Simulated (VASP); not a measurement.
VASP runs on TaS₂ (space group P-3m1) share one base input (PBE GGA, plane waves, VASP's PBE PAW potentials (set 64)) and change the settings named in each case.

POSCAR:
```
TaS2
1
    3.4667550000     0.0000000000     0.0000000000
   -1.7333770000     3.0022980000     0.0000000000
    0.0000000000     0.0000000000     6.3209460000
Ta S
1 2
Direct
  0.0000000000   0.0000000000   0.0000000000
  0.6666670000   0.3333330000   0.7542800000
  0.3333330000   0.6666670000   0.2457200000
```

INCAR:
```
ALGO = Normal
EDIFF = 1E-6
ENCUT = 300
GGA = PE
ISIF = 2
ISMEAR = -1
LASPH = .TRUE.
LCHARG = .FALSE.
LMAXMIX = 6
LREAL = .FALSE.
LWAVE = .FALSE.
NELM = 100
PREC = Accurate
SIGMA = 0.1
SYSTEM = TaS2
```

File KPOINTS:
```
K-points
0
gamma
9 9 4
0 0 0
```

POTCAR, in this order: Ta_pv S (PBE.64 set). Program: vasp_std.

| change | E(σ→0) (eV/atom) | pressure (GPa) | −TS (eV) |
|---|---|---|---|
| base run | -7.6828 | -6.96 | -0.0541 |
| GGA = PS | -8.1121 | -10.48 | -0.0543 |
| GGA_COMPAT = .FALSE., LNONCOLLINEAR = .TRUE., LSORBIT = .TRUE., MAGMOM = 0.0 0.0 0.0 0.0 0.0 0.0 0.0 0.0 0.0, program vasp_ncl | -7.9075 | (withheld) | (withheld) |
| KPOINTS 3×3×2 Γ-centred mesh | -7.6589 | -6.38 | -0.0811 |
| LDAU = .TRUE., LDAUJ = 0 0, LDAUL = 2 -1, LDAUTYPE = 2, LDAUU = 8.0 0 | -5.5291 | -0.83 | -0.0425 |

**Question.** Complete the blanks.

**Answer.** 
- GGA_COMPAT = .FALSE., LNONCOLLINEAR = .TRUE., LSORBIT = .TRUE., MAGMOM = 0.0 0.0 0.0 0.0 0.0 0.0 0.0 0.0 0.0, program vasp_ncl, pressure (GPa): -6.83
- GGA_COMPAT = .FALSE., LNONCOLLINEAR = .TRUE., LSORBIT = .TRUE., MAGMOM = 0.0 0.0 0.0 0.0 0.0 0.0 0.0 0.0 0.0, program vasp_ncl, −TS (eV): -0.0556

Energies of different potentials or functionals have different zeros.  Unless said otherwise, spin-orbit coupling is left out, though it shifts the bands of the heavy elements here. At 300 eV the pressure can carry a Pulay error.

Left out are runs that ran out of time, are held back, or changed the cell or the kind of run, fixed moments of cells without a moment, rows past the twelfth, gaps on odd meshes, pressures of charged cells and columns that move by less than the noise.

The structure comes from a computed database's TaS2 entry; how it stands against other phases isn't given here. It is the undistorted 1T cell, too small for the charge-density wave that real 1T-TaS₂ forms at low temperature. The runs with LDAU and without spin-orbit coupling are not spin-polarised, and U = 8 eV is far too large for Ta 5d states: that row shows what the setting does, not a better description of TaS₂. The cell was not relaxed at this level, its lattice was scaled by up to 2.5 %.
